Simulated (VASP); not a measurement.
Runs of VASP 6.6.1 on ZnC2. Symmetry: I4/mmm, No. 139, tetragonal system. Conventional cell: a = 4.228 Å, b = 4.228 Å, c = 5.037 Å, α = 90.00°, β = 90.00°, γ = 90.00°. Zn (site symmetry 4/mmm) is surrounded by 2 C at 1.90 Å. C (site symmetry 4mm) is surrounded by 1 C at 1.24 Å. The cell comes from a database or a generator and needn't be the stable form of this composition.

```tsv
task	cell	cutoff (eV)	smearing	gap on the mesh (eV)	pressure (GPa)	relaxed volume (Å³/atom)	largest force (eV/Å)
single point	I4/mmm, 15.01 Å³/atom	520	gaussian 0.1 eV	(c)	0.6	-	0.01
single point	I4/mmm, 10.46 Å³/atom	520	gaussian 0.1 eV	0.82	45.9	-	23.31
relaxation of cell and atoms	relaxed	600	gaussian 0.02 eV	3.71	0.0	(b)	-
single point	I4/mmm, 15.47 Å³/atom	520	gaussian 0.02 eV	(a)	0.3	-	0.05
relaxation of cell and atoms	relaxed	600	gaussian 0.1 eV	3.68	0.0	14.62	0.02
```

Alike in all rows: level PBE; potentials or basis VASP PAW PBE potentials, release 64 (Zn, C); no spin polarisation; k mesh 8 × 8 × 8.

Task: Fill in the values left out.

Result: (a) 3.72; (b) 15.28; (c) 3.70.

Caveats: the standard files for N, O and F lose accuracy on very short bonds; the pressure on the cell as given is tens of GPa (some runs); forces of over 1 eV/Å show positions far from the minimum, so gaps and moduli don't describe the material at rest (some runs); the volume moved by over 15 % at a fixed basis, so the end points are rough (some runs); the relaxation stopped at a loose force limit of 0.05 eV/Å, so its end isn't a converged minimum (some runs).

A k mesh can miss the band edges.

Wall-clock times with 3 atoms in the input: PBE single point (3 runs), 14 to 23 s each; PBE cell relaxation (2 runs), 1.9 to 7.2 min each. They ran on one MPI rank of Intel Xeon 6975P-C (Granite Rapids). Launch command: `mpirun -np 1 vasp_std > vasp.out`. Each time covers all that its run computed. The hosts were shared with other jobs.
